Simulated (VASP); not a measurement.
# O on Ag(111): which site?, part 5 of 7

Aim: adsorption energies of O on the high-symmetry sites of Ag(111), at a coverage of 1/4.

VASP 6.6.1, plane waves and PAW; the level of theory is named at each step.

So far. Step 4 (Vacuum level and density of states): The vacuum level lies 4.49 eV above the Fermi level at the upper face; both faces agree, as the slab has next to no dipole. Step 5 (Relaxing the adsorbate, site ontop): The run ended after 12 ionic steps, 0.042 eV below its first step, once the forces on the free atoms met EDIFFG = -0.03.

## 6. Potential and states with the adsorbate, site ontop

Level of this step: PBE; plane waves and PAW (Ag, O) (VASP).

A static run like the clean slab's shows how the vacuum level shifts, by charge transfer, by any dipole of the adsorbate and by the slab's own rearrangement.

Contents of INCAR:

```
SYSTEM = Ag12O
PREC = Normal
ENCUT = 440
EDIFF = 1E-06
NELM = 120
ISMEAR = 1
SIGMA = 0.15
LREAL = Auto
ALGO = Fast
GGA = PE
NBANDS = 85
LASPH = .TRUE.
LORBIT = 11
LWAVE = .FALSE.
LCHARG = .FALSE.
KPAR = 4
IDIPOL = 3
LDIPOL = .TRUE.
DIPOL = 0.5 0.5 0.515
LVHAR = .TRUE.
LVACPOTAV = .TRUE.
NEDOS = 1500
```

Contents of POSCAR:

```
Ag12O
1.0
    5.8624623566      0.0000000000      0.0000000000
    2.9312311783      5.0770413295      0.0000000000
    0.0000000000      0.0000000000     19.7866804700
Ag O
12 1
Selective dynamics
Direct
    0.1666666700      0.1666666700      0.3790428600  F F F
    0.6666666700      0.1666666700      0.3790428600  F F F
    0.1666666700      0.6666666700      0.3790428600  F F F
    0.6666666700      0.6666666700      0.3790428600  F F F
    0.8320748940      0.3358502020      0.4990039780  T T T
    0.3333333300      0.3333333300      0.5005229841  T T T
    0.8320748940      0.8320748940      0.4990039780  T T T
    0.3358502020      0.8320748940      0.4990039780  T T T
    0.0000000000      0.0000000000      0.6124544966  T T T
    0.4997984120      0.0004031760      0.6211440119  T T T
    0.0004031760      0.4997984120      0.6211440119  T T T
    0.4997984120      0.4997984120      0.6211440119  T T T
    0.0000000000      0.0000000000      0.7109049018  T T T
```

Contents of KPOINTS:

```
Automatic mesh
0
Gamma
6 6 1
0 0 0
```

Potentials, in the order of the species: Ag and O (PBE family, release 64).

Started as:

```console
> mpirun -np 4 vasp_std
```

Log:

```text
[... set-up lines as in an earlier step ...]
 entering main loop
       N       E                     dE             d eps       ncg     rms          rms(c)
DAV:   1     0.811739824917E+03    0.81174E+03   -0.58262E+04  1206   0.123E+03
DAV:   2     0.370646837224E+01   -0.80803E+03   -0.76894E+03  1333   0.282E+02
DAV:   3    -0.396981947933E+02   -0.43405E+02   -0.42343E+02  1343   0.597E+01
DAV:   4    -0.406719065882E+02   -0.97371E+00   -0.97102E+00  1316   0.930E+00
DAV:   5    -0.406887728612E+02   -0.16866E-01   -0.16863E-01  1347   0.124E+00    0.197E+01
RMM:   6    -0.465976289293E+02   -0.59089E+01   -0.15069E+01  1279   0.138E+01    0.308E+01
RMM:   7    -0.365275783529E+02    0.10070E+02   -0.13970E+01  1319   0.923E+00    0.125E+01
RMM:   8    -0.341241540669E+02    0.24034E+01   -0.14536E+00  1300   0.362E+00    0.679E+00
RMM:   9    -0.339488392962E+02    0.17531E+00   -0.90120E-01  1307   0.250E+00    0.711E+00
RMM:  10    -0.336348506925E+02    0.31399E+00   -0.34556E-01  1337   0.156E+00    0.299E+00
RMM:  11    -0.335881818784E+02    0.46669E-01   -0.17978E-01  1319   0.892E-01    0.172E+00
RMM:  12    -0.335617763578E+02    0.26406E-01   -0.20697E-02  1297   0.347E-01    0.254E-01
RMM:  13    -0.335656290139E+02   -0.38527E-02   -0.27349E-03  1310   0.168E-01    0.567E-01
RMM:  14    -0.335652001604E+02    0.42885E-03   -0.55746E-03  1394   0.158E-01    0.497E-01
RMM:  15    -0.335634583555E+02    0.17418E-02   -0.21462E-03  1382   0.940E-02    0.840E-02
RMM:  16    -0.335635680837E+02   -0.10973E-03   -0.30074E-04  1370   0.381E-02    0.939E-02
RMM:  17    -0.335635913954E+02   -0.23312E-04   -0.16973E-04  1386   0.264E-02    0.203E-02
RMM:  18    -0.335638488537E+02   -0.25746E-03   -0.11907E-04  1420   0.210E-02    0.566E-02
RMM:  19    -0.335639845839E+02   -0.13573E-03   -0.73866E-05  1410   0.154E-02    0.206E-02
RMM:  20    -0.335640344410E+02   -0.49857E-04   -0.98895E-06  1128   0.685E-03    0.112E-02
RMM:  21    -0.335640550494E+02   -0.20608E-04   -0.35962E-06   962   0.358E-03    0.910E-03
RMM:  22    -0.335640556453E+02   -0.59590E-06   -0.16866E-06   915   0.267E-03
 [... a notice as in an earlier step ...]

   1 F= -.33564056E+02 E0= -.33554895E+02  d E =-.274831E-01
```

Run time: 2.4 min. Hardware: 4 MPI ranks of AMD EPYC 7R43, shared host; peak memory 1.5 GiB.

From OUTCAR (step 6):

```text
   NELECT =     138.0000    total number of electrons

 dipolmoment           0.000000      0.000000      0.353960 electrons x Angstroem

 E-fermi :  -0.5177

 k-point     1 :       0.0000    0.0000    0.0000
  band No.  band energies     occupation
    ...
     63      -3.1893      2.00000
     64      -1.8793      2.00000
     65      -1.4012      2.00000
     66      -1.4007      2.00000
     67      -0.6893      2.06866
     68      -0.1142     -0.00095
     69       0.0097     -0.00001
     70       0.0097     -0.00001
     71       0.6535     -0.00000
     72       0.7327     -0.00000
    ...

  Total       -3.0938604     -3.0938604      0.0661419      0.0000000     -0.0000000      0.0000000
  in kB       -8.4168114     -8.4168114      0.1799383      0.0000000     -0.0000000      0.0000000
  external PRESSURE =      -5.5512282 kB  Pullay stress =       0.0000000 kB

 POSITION                                       TOTAL-FORCE (eV/Angst)
 -----------------------------------------------------------------------------------
      1.46562      0.84617      7.50000        -0.004803     -0.002773      0.001448
      4.39685      0.84617      7.50000         0.004803     -0.002773      0.001448
      2.93123      3.38469      7.50000        -0.000000      0.005546      0.001448
      5.86246      3.38469      7.50000         0.000000      0.000000      0.002182
      5.86246      1.70513      9.87363         0.000000     -0.009998     -0.021244
      2.93123      1.69235      9.90369        -0.000000      0.000000      0.021207
      7.31701      4.22448      9.87363         0.008659      0.004999     -0.021244
      4.40791      4.22448      9.87363        -0.008659      0.004999     -0.021244
      0.00000      0.00000     12.11844         0.000000      0.000000      0.036697
      2.93123      0.00205     12.29038        -0.000000      0.000476      0.004708
      1.46739      2.53750     12.29038         0.000413     -0.000238      0.004708
      4.39507      2.53750     12.29038        -0.000413     -0.000238      0.004708
      0.00000      0.00000     14.06645        -0.000000      0.000000     -0.014823
 -----------------------------------------------------------------------------------
    total drift:                                0.000046      0.000027      0.019460

  FREE ENERGIE OF THE ION-ELECTRON SYSTEM (eV)
  ---------------------------------------------------
  free  energy   TOTEN  =       -33.5640556453 eV

  energy  without entropy=      -33.5365725221  energy(sigma->0) =      -33.55489460

 vacuum level on the upper side and lower side of the slab         6.076         3.923

[... 7 parts as in an earlier step ...]

[... 10 further parts left out ...]
```

This step gave:

| Item | Value |
| --- | --- |
| electronic cycles | 22 |
| Fermi energy | -0.5177 eV |
| dipole moment | 0, 0, 0.3540 e·Å |
| vacuum levels | 6.076, 3.923 eV |
| work functions of the upper and lower face | 6.594, 4.441 eV |

Zero at the Fermi level. The planar average of the electrostatic potential by height:

height (Å), planar average of the electrostatic potential (eV) and a bar from the least value:
```
      0.0        6.5 ##############################
      0.5        4.6 ############################
      1.0        4.4 ###########################
      1.5        4.4 ###########################
      2.0        4.4 ###########################
      2.5        4.4 ###########################
      3.0        4.4 ###########################
      3.5        4.4 ###########################
      4.0        4.4 ###########################
      4.5        4.4 ###########################
      5.0        4.4 ###########################
      5.5        4.2 ###########################
      6.0        3.5 ##########################
      6.5        1.0 #######################
      7.0      -10.2 #########
      7.5      -17.3 
      8.0      -10.2 #########
      8.5        0.4 ######################
      9.0       -1.3 ####################
      9.5      -13.1 #####
     10.0      -17.0 
     10.5       -7.2 #############
     11.0        1.0 #######################
     11.5       -3.9 #################
     12.0      -15.3 ###
     12.5      -15.2 ###
     13.0       -3.5 #################
     13.5        2.9 #########################
     14.0        3.1 ##########################
     14.5        5.0 ############################
     15.0        6.3 ##############################
     15.5        6.6 ##############################
     16.0        6.6 ##############################
     16.5        6.6 ##############################
     17.0        6.6 ##############################
     17.5        6.6 ##############################
     18.0        6.6 ##############################
     18.5        6.6 ##############################
     19.0        6.6 ##############################
     19.5        6.6 ##############################
```

Density of states in the PAW spheres, an atom over height of the layer and energy from the Fermi level.

Ten even steps from '0' (0.00 states/eV) to '9' (4.74 states/eV), each cell a mean:
```
00000
00002
00003
00105
00001
00000
00000
00000
22130
77380
85490
84570
76670
66750
44730
47730
14310
00000
00000
00000
00000
00000
```
Columns: height of the layer (Å) from 7.5 to 14.1 (not evenly spaced); rows upwards: energy from the Fermi level (eV) from -7.9 to 0.5.

The map of layer states is cut here 0.5 eV above the Fermi level, so it leaves out the states above that.

At the end the adsorbate's closest contact with the slab is O-Ag at 1.95 Å, nearly straight above the slab's atom, and its lowest atom lies 1.78 Å above the highest atom of the slab.

The vacuum level lies 6.59 eV above the Fermi level at the upper face; the two faces differ by 2.15 eV, the step that the slab's dipole of 0.354 e·Å makes.

VASP counts the dipole in electrons times Å, so a positive number points the physical dipole along −c.

The program found no field-free point at its default tolerance, but its printed level agrees with the flat part of the planar average.

On this mesh the fine structure of the density of states is sampling noise, and high empty states may be cut by the number of bands.

## 7. Relaxing the adsorbate, site bridge

Contents of INCAR:

```
SYSTEM = Ag12O
PREC = Normal
ENCUT = 440
EDIFF = 1E-05
NELM = 120
ISMEAR = 1
SIGMA = 0.15
LREAL = Auto
ALGO = Fast
GGA = PE
NBANDS = 85
LASPH = .TRUE.
LORBIT = 11
LWAVE = .FALSE.
LCHARG = .FALSE.
KPAR = 4
IBRION = 2
NSW = 50
ISIF = 2
EDIFFG = -0.03
POTIM = 0.4
MAXMIX = 40
IDIPOL = 3
LDIPOL = .TRUE.
DIPOL = 0.5 0.5 0.513
```

Contents of POSCAR:

```
Ag12O
1.0
    5.8624623566      0.0000000000      0.0000000000
    2.9312311783      5.0770413295      0.0000000000
    0.0000000000      0.0000000000     19.7866804700
Ag O
12 1
Selective dynamics
Direct
    0.1666666700      0.1666666700      0.3790428600  F F F
    0.6666666700      0.1666666700      0.3790428600  F F F
    0.1666666700      0.6666666700      0.3790428600  F F F
    0.6666666700      0.6666666700      0.3790428600  F F F
    0.8333333300      0.3333333300      0.4985386100  T T T
    0.3333333300      0.3333333300      0.4985386100  T T T
    0.8333333300      0.8333333300      0.4985386100  T T T
    0.3333333300      0.8333333300      0.4985386100  T T T
    0.0000000000      0.0000000000      0.6181420100  T T T
    0.5000000000      0.0000000000      0.6181420100  T T T
    0.0000000000      0.5000000000      0.6181420100  T T T
    0.5000000000      0.5000000000      0.6181420100  T T T
    0.2500000000      0.0000000000      0.6888966800  T T T
```

KPOINTS is that of step 6.

Started as:

```console
> mpirun -np 4 vasp_std
```

Log:

```text
[... set-up lines as in an earlier step ...]
 entering main loop
       N       E                     dE             d eps       ncg     rms          rms(c)
DAV:   1     0.827591430753E+03    0.82759E+03   -0.58099E+04  2218   0.123E+03
DAV:   2     0.604971448010E+01   -0.82154E+03   -0.78090E+03  2426   0.286E+02
DAV:   3    -0.395537624333E+02   -0.45603E+02   -0.44347E+02  2514   0.607E+01
DAV:   4    -0.406169615324E+02   -0.10632E+01   -0.10601E+01  2415   0.949E+00
[...]
RMM:  20    -0.346746022207E+02   -0.55658E-04   -0.70085E-06  1250   0.506E-03    0.306E-03
RMM:  21    -0.346746200608E+02   -0.17840E-04   -0.26324E-06   942   0.366E-03    0.207E-03
RMM:  22    -0.346746268581E+02   -0.67973E-05   -0.11069E-06   777   0.298E-03
   1 F= -.34674627E+02 E0= -.34674369E+02  d E =-.346746E+02
[... from here on, the cycles between the ionic steps are left out ...]
   2 F= -.34741006E+02 E0= -.34740792E+02  d E =-.663792E-01
   3 F= -.34745463E+02 E0= -.34745264E+02  d E =-.708363E-01
   5 F= -.34810741E+02 E0= -.34811095E+02  d E =-.652775E-01
   7 F= -.34817129E+02 E0= -.34817589E+02  d E =-.716661E-01
   9 F= -.34831781E+02 E0= -.34832306E+02  d E =-.146522E-01
  11 F= -.34871223E+02 E0= -.34872312E+02  d E =-.394416E-01
  13 F= -.34889082E+02 E0= -.34890491E+02  d E =-.167211E-01
  15 F= -.34904362E+02 E0= -.34905953E+02  d E =-.320007E-01
  17 F= -.34925233E+02 E0= -.34926818E+02  d E =-.189391E-01
  19 F= -.34965630E+02 E0= -.34966947E+02  d E =-.328598E-01
  21 F= -.35010054E+02 E0= -.35010930E+02  d E =-.772843E-01
  23 F= -.35085443E+02 E0= -.35086241E+02  d E =-.356247E-01
  25 F= -.35136653E+02 E0= -.35137879E+02  d E =-.145969E-01
  27 F= -.35151470E+02 E0= -.35152754E+02  d E =-.140201E-01
  29 F= -.35156215E+02 E0= -.35157522E+02  d E =-.187648E-01
  31 F= -.35165238E+02 E0= -.35166490E+02  d E =-.902358E-02
[...]
hard stop encountered!  aborting job ...
[...]
|     The electronic self-consistency was not achieved in the given           |
[...]
soft stop encountered!  aborting job ...
  32 F= -.35166585E+02 E0= -.35167807E+02  d E =0.366682E-02
 deleting file STOPCAR
```

The job ended after 40 min (4 MPI ranks; peak memory 2.3 GiB).

Relaxation path (22 of 31):

| step | energy less that of the first step (eV) | largest force (eV/Å) |
| --- | --- | --- |
| 1 | 0.0000 | 1.1197 |
| 2 | -0.0664 | 0.3848 |
| 4 | -0.0930 | 0.4891 |
| 5 | -0.1361 | 0.3222 |
| 7 | -0.1425 | 0.3354 |
| 8 | -0.1571 | 0.2926 |
| 10 | -0.1738 | 0.2570 |
| 11 | -0.1966 | 0.3139 |
| 12 | -0.1977 | 0.3220 |
| 14 | -0.2226 | 0.5869 |
| 15 | -0.2297 | 0.3604 |
| 17 | -0.2506 | 0.5369 |
| 18 | -0.2581 | 0.6904 |
| 20 | -0.3576 | 0.3549 |
| 21 | -0.3354 | 1.1062 |
| 22 | -0.3752 | 0.4811 |
| 24 | -0.4474 | 0.2366 |
| 25 | -0.4620 | 0.1892 |
| 27 | -0.4768 | 0.1371 |
| 28 | -0.4813 | 0.1164 |
| 30 | -0.4881 | 0.0942 |
| 31 | -0.4906 | 0.0707 |

The atoms that moved most (Å):

| atom | dx | dy | dz | length |
| --- | --- | --- | --- | --- |
| O13 | 0.000 | 0.722 | -0.140 | 0.735 |
| Ag10 | 0.051 | -0.168 | 0.066 | 0.188 |
| Ag9 | -0.051 | -0.168 | 0.066 | 0.188 |
| Ag12 | 0.000 | -0.148 | -0.065 | 0.162 |
| Ag11 | 0.000 | -0.034 | 0.099 | 0.105 |
| Ag7 | 0.000 | -0.044 | 0.075 | 0.086 |
| Ag8 | 0.000 | -0.057 | 0.017 | 0.060 |
| Ag5 | 0.019 | -0.052 | -0.001 | 0.055 |

The relaxed structure:

```xyz
13
Lattice="5.8625 0.0000 0.0000 2.9312 5.0770 0.0000 0.0000 0.0000 19.7867" Properties=species:S:1:pos:R:3
Ag    1.4656    0.8462    7.5000
Ag    4.3968    0.8462    7.5000
Ag    2.9312    3.3847    7.5000
Ag    5.8625    3.3847    7.5000
Ag    5.8810    1.6404    9.8631
Ag    2.9127    1.6404    9.8631
Ag    7.3281    4.1873    9.9390
Ag    4.3968    4.1735    9.8812
Ag   -0.0511   -0.1679   12.2973
Ag    2.9823   -0.1679   12.2973
Ag    1.4656    2.5046   12.3301
Ag    4.3968    2.3908   12.1656
O     1.4656    0.7220   13.4908
```

The stop cut the electronic loop of the last step short, so that step is set aside; the step before it may be unsound too where the loop had begun to diverge.

The run met its time limit with a largest force of 0.07 eV/Å at its last finished step, short of the threshold. The session accepts it under a looser, picked bar, without proof that a minimum is near.

## 8. Potential and states with the adsorbate, site bridge, largest residual force so far 0.071

Contents of INCAR:

```
SYSTEM = Ag12O
PREC = Normal
ENCUT = 440
EDIFF = 1E-06
NELM = 120
ISMEAR = 1
SIGMA = 0.15
LREAL = Auto
ALGO = Fast
GGA = PE
NBANDS = 85
LASPH = .TRUE.
LORBIT = 11
LWAVE = .FALSE.
LCHARG = .FALSE.
KPAR = 4
IDIPOL = 3
LDIPOL = .TRUE.
DIPOL = 0.5 0.5 0.514
LVHAR = .TRUE.
LVACPOTAV = .TRUE.
NEDOS = 1500
```

Contents of POSCAR:

```
Ag12O
1.0
    5.8624623566      0.0000000000      0.0000000000
    2.9312311783      5.0770413295      0.0000000000
    0.0000000000      0.0000000000     19.7866804700
Ag O
12 1
Selective dynamics
Direct
    0.1666666700      0.1666666700      0.3790428600  F F F
    0.6666666700      0.1666666700      0.3790428600  F F F
    0.1666666700      0.6666666700      0.3790428600  F F F
    0.6666666700      0.6666666700      0.3790428600  F F F
    0.8416180361      0.3230925843      0.4984721514  T T T
    0.3352893696      0.3230925843      0.4984721514  T T T
    0.8376221515      0.8247556871      0.5023069168  T T T
    0.3389864598      0.8220270703      0.4993856630  T T T
    0.0078282382      0.9669223848      0.6214950128  T T T
    0.5252493770      0.9669223848      0.6214950128  T T T
    0.0033384363      0.4933231274      0.6231506046  T T T
    0.5145527267      0.4708945465      0.6148387836  T T T
    0.1788990899      0.1422018202      0.6818120999  T T T
```

KPOINTS is that of step 7.

Started as:

```console
> mpirun -np 4 vasp_std
```

Log:

```text
[... set-up lines as in an earlier step ...]
 entering main loop
       N       E                     dE             d eps       ncg     rms          rms(c)
DAV:   1     0.827622550423E+03    0.82762E+03   -0.58096E+04  2218   0.123E+03
DAV:   2     0.612225981291E+01   -0.82150E+03   -0.78067E+03  2428   0.286E+02
DAV:   3    -0.396440728517E+02   -0.45766E+02   -0.44567E+02  2498   0.608E+01
DAV:   4    -0.407339425935E+02   -0.10899E+01   -0.10868E+01  2412   0.965E+00
[...]
RMM:  22    -0.351652411823E+02   -0.83871E-05   -0.58669E-07  1505   0.145E-03    0.147E-03
RMM:  23    -0.351652429424E+02   -0.17601E-05   -0.18525E-07   958   0.984E-04    0.765E-04
RMM:  24    -0.351652434477E+02   -0.50531E-06   -0.38468E-08   700   0.737E-04
 [... a notice as in an earlier step ...]

   1 F= -.35165243E+02 E0= -.35166495E+02  d E =0.375365E-02
```

The job ended after 3.5 min (4 MPI ranks; peak memory 1.9 GiB).

Parts of OUTCAR (step 8):

```text
  Total       -0.9739041     -1.5993914     -0.3211607      0.0000000      0.5880172      0.0000000
  in kB       -2.6494947     -4.3511257     -0.8737140      0.0000000      1.5996938      0.0000000
  external PRESSURE =      -2.6247782 kB  Pullay stress =       0.0000000 kB

 POSITION                                       TOTAL-FORCE (eV/Angst)
 -----------------------------------------------------------------------------------
      1.46562      0.84617      7.50000        -0.000000     -0.042591      0.082505
      4.39685      0.84617      7.50000        -0.000000     -0.033328     -0.023703
      2.93123      3.38469      7.50000        -0.021834     -0.011730     -0.015024
      5.86246      3.38469      7.50000         0.021834     -0.011730     -0.015024
      5.88101      1.64035      9.86311        -0.025635     -0.022123      0.013190
      2.91268      1.64035      9.86311         0.025635     -0.022123      0.013190
      7.32808      4.18732      9.93899         0.000000     -0.032848      0.004686
      4.39685      4.17347      9.88118        -0.000000      0.031857     -0.044323
      2.88017      4.90910     12.29732        -0.033961      0.057737      0.039147
      5.91353      4.90910     12.29732         0.033961      0.057737      0.039147
      1.46562      2.50462     12.33008         0.000000     -0.048584     -0.047158
      4.39685      2.39075     12.16562        -0.000000      0.053311      0.003103
      1.46562      0.72196     13.49080         0.000000      0.024416     -0.049736
 -----------------------------------------------------------------------------------
    total drift:                               -0.000032      0.031289      0.065941

  FREE ENERGIE OF THE ION-ELECTRON SYSTEM (eV)
  ---------------------------------------------------
  free  energy   TOTEN  =       -35.1652434477 eV

  energy  without entropy=      -35.1689970971  energy(sigma->0) =      -35.16649466

[... 1 part as in an earlier step ...]

[... 2 further parts left out ...]
[key lines of the parts left out:]
E-fermi :  -0.2271
```

Zero at the Fermi level. Planar average of the electrostatic potential against height:

| height (Å) | planar average of the electrostatic potential (eV) |
| --- | --- |
| 0.0 | 5.58 |
| 0.5 | 4.61 |
| 1.0 | 4.50 |
| 1.5 | 4.50 |
| 2.0 | 4.50 |
| 2.5 | 4.50 |
| 3.0 | 4.50 |
| 3.5 | 4.50 |
| 4.0 | 4.49 |
| 4.5 | 4.47 |
| 5.0 | 4.42 |
| 5.5 | 4.22 |
| 6.0 | 3.53 |
| 6.5 | 1.01 |
| 7.0 | -10.2 |
| 7.5 | -17.4 |
| 8.0 | -10.2 |
| 8.5 | 0.358 |
| 9.0 | -1.27 |
| 9.5 | -13.1 |
| 10.0 | -17.1 |
| 10.5 | -7.46 |
| 11.0 | 0.984 |
| 11.5 | -3.39 |
| 12.0 | -15.0 |
| 12.5 | -15.6 |
| 13.0 | -4.92 |
| 13.5 | 0.952 |
| 14.0 | 4.07 |
| 14.5 | 5.35 |
| 15.0 | 5.57 |
| 15.5 | 5.61 |
| 16.0 | 5.62 |
| 16.5 | 5.62 |
| 17.0 | 5.62 |
| 17.5 | 5.62 |
| 18.0 | 5.62 |
| 18.5 | 5.62 |
| 19.0 | 5.62 |
| 19.5 | 5.62 |

The adsorbate has slid 0.72 Å off the bridge site, so these numbers belong to another place.

The map of layer states is cut here 0.5 eV above the Fermi level, so it leaves out the states above that.

At the end the adsorbate's closest contact with the slab is O-Ag at 2.13 Å, 1.76 Å to the side of the slab's atom, and its lowest atom lies 1.16 Å above the highest atom of the slab.

The vacuum level lies 5.62 eV above the Fermi level at the upper face; the two faces differ by 1.12 eV, the step that the slab's dipole of 0.185 e·Å makes.

VASP counts the dipole in electrons times Å, so a positive number points the physical dipole along −c.

The program found no field-free point at its default tolerance, but its printed level agrees with the flat part of the planar average.

On this mesh the fine structure of the density of states is sampling noise, and high empty states may be cut by the number of bands.

[end of part 5 of 7]

[Lines on the potential files, build, host, timing and source positions are cut from VASP's logs without a mark.]

[Logs are printed without paths, hosts, clocks, repeated set-up lines and the standing remarks that a program may print on its own settings, such as how far it seeks lower states.]

[Hosts, paths, dates, database ids (printed as entryN), source tags and the programs' standing remarks are cut or masked in the printed files.]

[Runs that stopped without an error message from VASP are left out.]

[In band tables of VASP the shares of atoms and orbitals are scaled to a sum of 1 inside the atoms' spheres.]
